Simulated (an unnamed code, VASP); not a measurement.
# Cross-check of W2NO2 between VASP and the unnamed code

One calculation is typed for both programs; each brings its own data sets. How far apart do they land? The cell is taken from a series of runs on this material, whose earlier steps may have relaxed, scaled, displaced or heated it; both programs get it as it stands.

Method: plane waves, with VASP 6.6.1 beside it; LDA, in the unnamed code.

## Step 1: The structure

The cell holds 10 atoms: 2 N, 4 W and 4 O. Its edges and angles: a = 3.137 Å, b = 5.433 Å, c = 32.600 Å, α = 90.0°, β = 90.0°, γ = 90.0°. It derives from W2NO2. Vacuum lies along c.

Structure file:

```xyz
10
Lattice="3.1367 0.0000 0.0000 0.0000 5.4329 0.0000 0.0000 0.0000 32.6000" Properties=species:S:1:pos:R:3
N     1.5683    2.7824   10.3131
N     0.0000    5.3670    9.6869
W     0.0000    1.6713   11.0417
W     1.5683    4.6671   11.0105
W     1.5683    1.0452    8.9583
W     0.0000    3.4823    8.9895
O     1.5683    0.8972   12.2031
O     0.0000    3.6302   11.8848
O     0.0000    1.8193    7.7969
O     1.5683    4.5191    8.1152
```

## Step 2: VASP: single point, LDA, pair 1

A single point takes one fixed geometry, so differences don't come from the geometry; what else differs is listed under the comparison.

Lines of VASP's logs that name or quote its potential files are left out.

INCAR reads:

```
SYSTEM = W2NO2
PREC = Accurate
ENCUT = 520
EDIFF = 1E-06
NELM = 120
ISMEAR = 1
SIGMA = 0.2
LREAL = .FALSE.
ALGO = Normal
GGA = PW92
NBANDS = 39
LASPH = .TRUE.
LORBIT = 11
LWAVE = .FALSE.
LCHARG = .FALSE.
ISIF = 2
LDIPOL = .TRUE.
IDIPOL = 3
DIPOL = 0.5 0.5 0.307
LVHAR = .TRUE.
GGA_COMPAT = .FALSE.
NELMDL = -8
KPAR = 2
```

POSCAR reads:

```
W2NO2
1.0
    3.1366917155      0.0000000000      0.0000000000
    0.0000000000      5.4329094189      0.0000000000
    0.0000000000      0.0000000000     32.6000000000
N W O
2 4 4
Direct
    0.5000000000      0.5121296782      0.3163540173
    0.0000000000      0.9878703218      0.2971429152
    0.0000000000      0.3076250691      0.3387009338
    0.5000000000      0.8590415976      0.3377455865
    0.5000000000      0.1923749309      0.2747959986
    0.0000000000      0.6409584024      0.2757513460
    0.5000000000      0.1651393763      0.3743290904
    0.0000000000      0.6681939570      0.3645643966
    0.0000000000      0.3348606237      0.2391678420
    0.5000000000      0.8318060430      0.2489325358
```

KPOINTS reads:

```
Automatic mesh
0
Gamma
12 8 1
0 0 0
```

Potentials, in the order of the species: N, W and O (LDA family, release 64).

On the command line:

```
mpirun -np 2 vasp_std
```

Numbers of over 12 decimals in the logs are rounded to 6 here.

The log of the run:

```text
[banner, memory and clock lines left out]
running    2 mpi-ranks, on    1 nodes
 distrk:  each k-point on    1 cores,    2 groups
 distr:  one band on    1 cores,    1 groups

 POSCAR found type information on POSCAR N W O
 POSCAR found :  3 types and      10 ions
|                                                                             |
|               ----> ADVICE to this user running VASP <----                  |
|                                                                             |
|     You enforced a specific xc type in the INCAR file but a different       |
|     [... a line on the potential file left out ...]
|     I HOPE YOU KNOW WHAT YOU ARE DOING!                                     |
|                                                                             |

 LDA part: xc-table for (Slater(with rela. corr.)+PW92), standard interpolation
 POSCAR, INCAR and KPOINTS ok, starting setup
 FFT: planning ... GRIDC
 FFT: planning ... GRID_SOFT
 FFT: planning ... GRID
 WAVECAR not read
 entering main loop
       N       E                     dE             d eps       ncg     rms          rms(c)
DAV:   1     0.551401512924E+03    0.55140E+03   -0.21906E+04  2834   0.113E+03
DAV:   2    -0.226062535791E+02   -0.57401E+03   -0.55070E+03  4186   0.272E+02
DAV:   3    -0.120454648829E+03   -0.97848E+02   -0.96584E+02  3405   0.130E+02
DAV:   4    -0.123895861129E+03   -0.34412E+01   -0.34084E+01  3669   0.265E+01
DAV:   5    -0.123997042162E+03   -0.10118E+00   -0.10082E+00  3660   0.426E+00
DAV:   6    -0.124000509264E+03   -0.34671E-02   -0.34638E-02  3640   0.786E-01
DAV:   7    -0.124000674517E+03   -0.16525E-03   -0.16518E-03  3796   0.150E-01
DAV:   8    -0.124000680767E+03   -0.62493E-05   -0.62482E-05  3486   0.283E-02    0.725E+01
DAV:   9    -0.109376225630E+03    0.14624E+02   -0.92942E+01  3442   0.446E+01    0.282E+01
DAV:  10    -0.108714576727E+03    0.66165E+00   -0.15239E+01  3436   0.226E+01    0.182E+01
DAV:  11    -0.108105229280E+03    0.60935E+00   -0.31973E+00  3884   0.113E+01    0.187E+00
DAV:  12    -0.108087458780E+03    0.17771E-01   -0.26767E-01  3598   0.304E+00    0.547E-01
DAV:  13    -0.108088075169E+03   -0.61639E-03   -0.43292E-02  3919   0.959E-01    0.301E-01
DAV:  14    -0.108086952488E+03    0.11227E-02   -0.61458E-03  3230   0.366E-01    0.341E-01
[...]
DAV:  21    -0.108087498255E+03   -0.40838E-04   -0.26163E-06  2723   0.627E-03    0.367E-03
DAV:  22    -0.108087510366E+03   -0.12111E-04   -0.35504E-07  2030   0.359E-03    0.218E-03
DAV:  23    -0.108087524682E+03   -0.14316E-04   -0.64543E-07  2065   0.370E-03    0.171E-03
DAV:  24    -0.108087530000E+03   -0.53177E-05   -0.19112E-07  1939   0.227E-03    0.698E-04
DAV:  25    -0.108087535050E+03   -0.50504E-05   -0.13718E-07  1955   0.141E-03    0.746E-04
DAV:  26    -0.108087537803E+03   -0.27529E-05   -0.97717E-08  1946   0.109E-03    0.528E-04
DAV:  27    -0.108087539042E+03   -0.12385E-05   -0.42006E-08  1806   0.778E-04    0.192E-04
DAV:  28    -0.108087539788E+03   -0.74638E-06   -0.24996E-08  1764   0.501E-04
   1 F= -.10808754E+03 E0= -.10808597E+03  d E =-.469899E-02
```

OUTCAR, selected parts (step 2):

```text
ion  position               nearest neighbor table
   1  0.500  0.512  0.316-   4 2.01   3 2.06   3 2.06   6 2.17   6 2.17   5 2.20
   2  0.000  0.988  0.297-   6 2.01   5 2.06   5 2.06   4 2.17   4 2.17   3 2.20
   3  0.000  0.308  0.339-   1 2.06   1 2.06   7 2.10   7 2.10   8 2.13   2 2.20   5 2.68   5 2.68
                             6 2.74   4 2.90   4 2.90   4 3.38   4 3.38
   4  0.500  0.859  0.338-   1 2.01   7 2.05   8 2.07   8 2.07   2 2.17   2 2.17   5 2.74   6 2.82
                             6 2.82   3 2.90   3 2.90   3 3.38   3 3.38
   5  0.500  0.192  0.275-   2 2.06   2 2.06   9 2.10   9 2.10  10 2.13   1 2.20   3 2.68   3 2.68
                             4 2.74   6 2.90   6 2.90   6 3.38   6 3.38
   6  0.000  0.641  0.276-   2 2.01   9 2.05  10 2.07  10 2.07   1 2.17   1 2.17   3 2.74   4 2.82
                             4 2.82   5 2.90   5 2.90   5 3.38   5 3.38
   7  0.500  0.165  0.374-   4 2.05   3 2.10   3 2.10
   8  0.000  0.668  0.365-   4 2.07   4 2.07   3 2.13
   9  0.000  0.335  0.239-   6 2.05   5 2.10   5 2.10
  10  0.500  0.832  0.249-   6 2.07   6 2.07   5 2.13

  LATTYP: Found a simple orthorhombic cell.
 ALAT       =     3.1366917155
 B/A-ratio  =     1.7320508076
 C/A-ratio  =    10.3931157273

 Subroutine GETGRP returns: Found  4 space group operations
 (whereof  2 operations were pure point group operations)

The static configuration has the point symmetry C_1h.
 The point group associated with its full space group is C_2h.

 Found     35 irreducible k-points:

   k-points           NKPTS =     35   k-points in BZ     NKDIM =     35   number of bands    NBANDS=     39

   dimension x,y,z NGX =    24 NGY =   40 NGZ =  250
   dimension x,y,z NGXF=    48 NGYF=   80 NGZF=  500

   ENCUT  =  520.0 eV  38.22 Ry    6.18 a.u.   5.83 10.10 60.61*2*pi/ulx,y,z

   NELECT =      58.0000    total number of electrons

 k-points in reciprocal lattice and weights: Automatic mesh
   0.00000000  0.00000000  0.00000000       0.010
   0.08333333  0.00000000  0.00000000       0.021
   0.16666667  0.00000000  0.00000000       0.021
   0.25000000  0.00000000  0.00000000       0.021
   0.33333333  0.00000000  0.00000000       0.021
   0.41666667  0.00000000  0.00000000       0.021
   0.50000000  0.00000000  0.00000000       0.010
   0.00000000  0.12500000  0.00000000       0.021
   0.08333333  0.12500000  0.00000000       0.042
[...]
0.41666667  0.50000000  0.00000000       0.021
   0.50000000  0.50000000  0.00000000       0.010

 dipolmoment           0.000000      0.000000      0.000002 electrons x Angstroem

 average (electrostatic) potential at core
       1 -73.8044       2 -73.8044       3 -50.7962       4 -50.9098       5 -50.7962
       6 -50.9098       7 -80.8306       8 -80.5448       9 -80.8306      10 -80.5448

 E-fermi :  -3.7234

 k-point     1 :       0.0000    0.0000    0.0000
  band No.  band energies     occupation
    ...
     25      -6.0514      2.00000
     26      -5.9921      2.00000
     27      -5.4829      2.00000
     28      -4.5500      2.00000
     29      -3.8762      1.96052
     30      -3.5090     -0.06216
     31      -2.5561     -0.00000
     32      -2.5163     -0.00000
     33      -2.0919     -0.00000
     34      -1.8910     -0.00000
    ...

 k-point     2 :       0.0833    0.0000    0.0000
  band No.  band energies     occupation
    ...
     26      -5.6488      2.00000
     27      -5.0777      2.00000
     28      -4.7184      2.00000
     29      -3.9834      2.06935
     30      -3.7432      1.16660
     31      -2.3914     -0.00000
     32      -2.3513     -0.00000
     33      -2.0346     -0.00000
     34      -1.7394     -0.00000
     35      -1.5247     -0.00000
    ...

 k-point     3 :       0.1667    0.0000    0.0000
  band No.  band energies     occupation
    ...
     26      -5.5938      2.00000
     27      -4.8558      2.00000
     28      -4.6346      2.00000
     29      -4.1327      2.01372
     30      -4.0619      2.03777
     31      -2.1666     -0.00000
     32      -2.0122     -0.00000
     33      -1.8388     -0.00000
     34      -1.4714     -0.00000
     35      -1.3930     -0.00000
    ...

  Total       -4.0150126     -3.8396711      4.6547043      0.0000000      3.8294328      0.0000000
  in kB      -11.5791210    -11.0734437     13.4239640      0.0000000     11.0439169      0.0000000
  external PRESSURE =      -3.0762002 kB  Pullay stress =       0.0000000 kB

  energy-cutoff  :      520.00
  volume of cell :      555.55
      direct lattice vectors                 reciprocal lattice vectors
     3.136691716  0.000000000  0.000000000     0.318807231  0.000000000  0.000000000
     0.000000000  5.432909419  0.000000000     0.000000000  0.184063441  0.000000000
     0.000000000  0.000000000 32.600000000     0.000000000  0.000000000  0.030674847

 POSITION                                       TOTAL-FORCE (eV/Angst)
 -----------------------------------------------------------------------------------
      1.56835      2.78235     10.31314         0.000000     -0.192761     -1.527652
      0.00000      5.36701      9.68686         0.000000      0.192761      1.527652
      0.00000      1.67130     11.04165         0.000000      0.447689      1.282233
      1.56835      4.66710     11.01051         0.000000      0.158488      0.449363
      1.56835      1.04516      8.95835         0.000000     -0.447689     -1.282233
      0.00000      3.48227      8.98949         0.000000     -0.158488     -0.449363
      1.56835      0.89719     12.20313         0.000000     -0.129246     -0.274631
      0.00000      3.63024     11.88480         0.000000      0.867002      0.900000
      0.00000      1.81927      7.79687         0.000000      0.129246      0.274631
      1.56835      4.51913      8.11520         0.000000     -0.867002     -0.900000
 -----------------------------------------------------------------------------------
    total drift:                                0.000000      0.000006      0.000165

  FREE ENERGIE OF THE ION-ELECTRON SYSTEM (eV)
  ---------------------------------------------------
  free  energy   TOTEN  =      -108.0875397882 eV

  energy  without entropy=     -108.0828407952  energy(sigma->0) =     -108.08597346

 vacuum level on the upper side and lower side of the slab         2.522         2.522

 total charge
# of ion       s       p       d       tot
------------------------------------------
    1        1.238   2.558   0.000   3.796
    2        1.238   2.558   0.000   3.796
    3        0.579   0.783   4.402   5.764
    4        0.579   0.791   4.356   5.726
    5        0.579   0.783   4.402   5.764
    6        0.579   0.791   4.356   5.726
    7        1.560   3.413   0.000   4.973
    8        1.550   3.447   0.000   4.997
    9        1.560   3.413   0.000   4.973
   10        1.550   3.447   0.000   4.997
--------------------------------------------------
tot         11.013  21.986  17.516  50.515

[... 3 further parts left out ...]
```

This run has no spin polarisation, so a moment on W, if there is one, isn't seen. The data set W keeps the semicore shell frozen, which is cheaper and a little less accurate.

## Step 3: unnamed code: single point, LDA, pair 1

The unnamed code runs on its PAW soft_1 files.

The same cell, functional (in two slightly different forms), mesh and smearing now go to the unnamed code, which takes its cutoff from its data sets.

input.yaml reads:

```yaml
crystal:
  lattice:
    - [3.1366917155, 0.0, 0.0]
    - [0.0, 5.4329094189, 0.0]
    - [0.0, 0.0, 32.6]
  atoms:
    - { symbol: "N", position: [0.5, 0.5121296782, 0.3163540173] }
    - { symbol: "N", position: [0.0, -0.0121296782, 0.2971429152] }
    - { symbol: W, position: [0.0, 0.3076250691, 0.3387009339] }
    - { symbol: W, position: [0.5, 0.8590415976, 0.3377455865] }
    - { symbol: W, position: [0.5, 0.1923749309, 0.2747959987] }
    - { symbol: W, position: [1.0, 0.6409584024, 0.275751346] }
    - { symbol: O, position: [0.5, 0.1651393763, 0.3743290905] }
    - { symbol: O, position: [1.0, 0.668193957, 0.3645643967] }
    - { symbol: O, position: [0.0, 0.3348606237, 0.2391678421] }
    - { symbol: O, position: [0.5, 0.831806043, 0.2489325359] }
  periodic: [true, true, false]
kpoints:
  mp_grid: { grid: [12, 8, 1] }
hamiltonian:
  xc: lda
  pseudopotentials: { kind: paw, paw: { folder: soft_1 }, xc_functional: pbe }
scf:
  occupations: { method: methfessel_paxton, width: 0.2 }
output:
  forces: true
  stress: true
  eigenvalues: true
  write_density: true
  write_potential: true
  elf: true
  volumetric_format: npy
```

On the command line:

```
dft run input.yaml --threads 4 --pin off --max-ram 16384MiB --backend cpu --events-out ev --progress --plain --runs-dir out
```

The log of the run:

```text
Engine: dft, aarch64-unknown-linux-gnu
Pseudopotentials: kind: paw
Pseudopotential: N, paw, valence charge 5, recommended cutoff 420 eV (normal), soft_1/N.paw
Pseudopotential: W, paw, valence charge 14, recommended cutoff 420 eV (normal), soft_1/W.paw
Pseudopotential: O, paw, valence charge 6, recommended cutoff 420 eV (normal), soft_1/O.paw
Functional definition: SPW92
  exchange = slater_x
  correlation = pw_c
Crystal: 10 atoms, lattice volume = 555.548 Å³
Basis set: ecut = 420 eV, 10877 PW (Γ)
Bands: 55, of which v1, the nominal top of the filled ones, is band 45 counted from 1 (44 counted from 0)
Symmetry: 4 space group operations
Space group: P21/m (ITA 11), of the structure as read, at distance tolerance 8.2e-5 Å
k-points: 35 of 96
Non-local potential: N, projectors of the file, l = 0: 2, l = 1: 2, l = 2: 1
Non-local potential: W, projectors of the file, l = 0: 3, l = 1: 2, l = 2: 2, l = 3: 1
Non-local potential: O, projectors of the file, l = 0: 2, l = 1: 2, l = 2: 1
PAW form: soft (Blöchl's): semilocal exchange-correlation on the pseudo side does not see the compensation charge
PAW frozen core: N, regenerated for the run's functional, and the local potential with it (the file was generated under x = pbe(κ = 0.804, μ = 0.219515), c = pbe(β = 0.066725))
PAW frozen core: W, regenerated for the run's functional, and the local potential with it (the file was generated under x = pbe(κ = 0.804, μ = 0.219515), c = pbe(β = 0.066725))
PAW frozen core: O, regenerated for the run's functional, and the local potential with it (the file was generated under x = pbe(κ = 0.804, μ = 0.219515), c = pbe(β = 0.066725))
PAW one-centre angular grid: N, 110 points (default); XC on 64 Gauss nodes
PAW one-centre angular grid: W, 590 points (default); XC on 64 Gauss nodes
PAW one-centre angular grid: O, 110 points (default); XC on 64 Gauss nodes
Initial density: superposition of atomic densities (neutral atoms: chi_scale 0, normalization atom)
Initial wavefunctions: pseudopotential atomic-orbital guess
Functional: x = slater, c = lda
SCF iter   1: F=—  HF=-43500.086691 eV  |F-HF|=—  |Δ(HF+E_count)|=         —  Δρ=7.21e-2  dr2=3.21e1  ethr=3.10e-3  ⟨swp⟩=11.1  Hψ=13302  notcnv=0
preconditioner: auto → LDOS  [metal: Δε(μ)=0.036 eV  Ē_g=11.620 eV  σ=0.200 eV  W_gap=0.15  n_scr=60 (ndim 8)  ℏωp=12.0 eV  f_vac=0.777  D(μ)=3.62/eV (n_scr^D=10)  β→1.0]
SCF iter   2: F=—  HF=-43497.769275 eV  |F-HF|=—  |Δ(HF+E_count)|=    2.32e0  S|Δr|=    0.00e0  Δρ=7.84e-2  dr2=2.86e1  ethr=3.10e-3  ⟨swp⟩=6.2  Hψ=7861  notcnv=0  defer=116
SCF iter   3: F=—  HF=-43491.736225 eV  |F-HF|=—  |Δ(HF+E_count)|=    6.03e0  S|Δr|=    0.00e0  Δρ=9.18e-3  dr2=5.37e-1  ethr=3.10e-3  ⟨swp⟩=5.3  Hψ=6300  notcnv=0  defer=95
SCF iter   4: F=—  HF=-43491.639679 eV  |F-HF|=—  |Δ(HF+E_count)|=   9.65e-2  S|Δr|=    0.00e0  Δρ=2.17e-3  dr2=3.53e-2  ethr=5.97e-4  ⟨swp⟩=3.7  Hψ=4571  notcnv=0  defer=95
SCF iter   5: F=—  HF=-43491.635229 eV  |F-HF|=—  |Δ(HF+E_count)|=   4.45e-3  S|Δr|=    0.00e0  Δρ=6.49e-4  dr2=3.01e-3  ethr=3.93e-5  ⟨swp⟩=3.5  Hψ=4072  notcnv=0  defer=95
SCF iter   6: F=—  HF=-43491.635193 eV  |F-HF|=—  |Δ(HF+E_count)|=   3.62e-5  S|Δr|=    0.00e0  Δρ=2.04e-4  dr2=4.84e-4  ethr=3.35e-6  ⟨swp⟩=3.5  Hψ=4223  notcnv=0  defer=95
SCF iter   7: F=—  HF=-43491.635238 eV  |F-HF|=—  |Δ(HF+E_count)|=   4.54e-5  S|Δr|=    0.00e0  Δρ=5.80e-5  dr2=1.93e-5  ethr=5.38e-7  ⟨swp⟩=3.3  Hψ=4139  notcnv=0  defer=95
SCF iter   8: F=—  HF=-43491.635076 eV  |F-HF|=—  |Δ(HF+E_count)|=   1.62e-4  S|Δr|=    0.00e0  Δρ=1.76e-5  dr2=2.23e-6  ethr=2.14e-8  ⟨swp⟩=3.4  Hψ=4414  notcnv=0  defer=95
SCF iter   9: F=-43491.635081 eV  HF=-43491.635080 eV  |F-HF|=2.02e-7  |Δ(HF+E_count)|=   3.99e-6  S|Δr|=    0.00e0  Δρ=4.05e-6  dr2=5.91e-8  ethr=1.11e-10  ⟨swp⟩=32.0  Hψ=29964  notcnv=0
SCF 1 converged in 9 iterations: F = -43491.635081 eV  dr2 = 5.91e-8
  greatest PAW one-centre occupation: 0.999 electrons in one spin orbital (limit 2), on the W atom at site 5 (counted from 0), in its partial waves of l = 0
WARN: The output density's exchange-correlation potential varies sharply where the density is thin. Do not read a vacuum level from v_tot or v_xc, or from such a field of the output density. On a cell that repeats whose density bears no net charge and no dipole along the vacuum's axis use v_es (v_loc + v_h of the components); under efield.dipole_correction with no amplitude use v_es + v_field, which holds any externa [...]
SCF converged after 9 iterations
Stability not checked: this state was not tested for a lower state beside it, because cold or Methfessel-Paxton smearing, or corrected tetrahedra, fill the levels in a way that the test cannot read (fill_not_monotonic; see scf.lower_state_search)
Free energy (F): -43491.635081 eV
Harris-Foulkes:  -43491.635080 eV  (|F-HF|=2.02e-7)
Internal energy: -43491.630485 eV  (E = F + TS)
E sigma→0 (E₀):  -43491.633932 eV
Entropy (-TS):   -0.004595 eV (-0.460 meV/atom)
Fermi energy:    -6.138348 eV
--- Per-component energies (eV) ---
  E_band       = -2545.292158
  E_kinetic    = 2626.979272
  E_local      = -284407.966532  (includes V_loc(G=0)·N_el)
  E_nonlocal   = 212.626649
  E_hartree    = 140674.003598
  E_xc         = -1462.983092
  E_vxc        = -1438.327379  (∫ρ·V_xc dr)
  E_paw        = -34141.309465  (= ΣΔE_a)
  E_vpaw       = -886.615796  (= ΣTr[D̂ρ^β])
  E_aug_tail   = 0.005457  (compensation charges beyond the density's cutoff)
  E_ewald      = 133005.332857
  E_core_change = 1.680771  (= ΣΔE_core)
  E_smearing   = -0.004595  (= −TS)
  E_closure    = -0.000000  (closes the sum)
  Σ components = -43491.635081   (vs F -43491.635081, Δ=0.00e0)
--- Forces (eV/Å), atoms counted from 1 ---
  atom   1  N      0.00000000    -0.17170967    -1.47193227
  atom   2  N     -0.00000000     0.17170967     1.47193227
  atom   3  W     -0.00000000     0.51917532     1.38182841
  atom   4  W     -0.00000000     0.06880720     0.54022720
  atom   5  W      0.00000000    -0.51917532    -1.38182841
  atom   6  W      0.00000000    -0.06880720    -0.54022720
  atom   7  O      0.00000000    -0.13986046    -0.34865824
  atom   8  O     -0.00000000     0.87870372     0.88202088
  atom   9  O     -0.00000000     0.13986046     0.34865824
  atom  10  O      0.00000000    -0.87870372    -0.88202088
  max |Σ_I F_I| component: 0.00e0 eV/Å
--- 2D stress c σ (N/m, compression-positive) ---
       -4.394830      -0.000000       0.000000
       -0.000000      -4.529556       0.000000
        0.000000       0.000000       0.000000
  P = ½ c Tr σ = -4.4622 N/m
--- Band table (eV; the first three rows and the last of 35) ---
  k-point 0: bands = [... 41 lower, -8.4023, -7.9622, -6.9760, -6.2915, -5.9091, -5.0090, -4.9197, -4.4964, ... 6 higher]
  k-point 1: bands = [... 41 lower, -8.3386, -7.7840, -7.0298, -6.4406, -6.1139, -4.8802, -4.7968, -4.5872, ... 6 higher]
  k-point 2: bands = [... 41 lower, -8.0995, -7.4686, -7.1016, -6.6282, -6.5337, -4.7076, -4.6043, -4.5335, ... 6 higher]
  k-point 34: bands = [... 41 lower, -8.0772, -6.0130, -6.0130, -5.7614, -5.7614, -5.0078, -5.0078, -4.0114, ... 6 higher]
```

Wall time 34 s (4 threads of Arm Neoverse V1, shared host); peak memory 1.4 GiB.

Reading the cycles: dr2 is the Hartree energy of the density residual (eV), the measure of convergence; HF is the Harris–Foulkes estimate of the energy, which meets the free energy F at convergence.

[end of part 1 of 2]

[Lines on the potential files, build, host, timing and source positions are cut from VASP's logs without a mark.]

[Logs are printed without paths, hosts, clocks, repeated set-up lines and the standing remarks that a program may print on its own settings, such as how far it seeks lower states.]

[Hosts, paths, dates, database ids (printed as entryN), source tags and the programs' standing remarks are cut or masked in the printed files.]

[VASP runs that did not converge can be left out without a line of their own.]
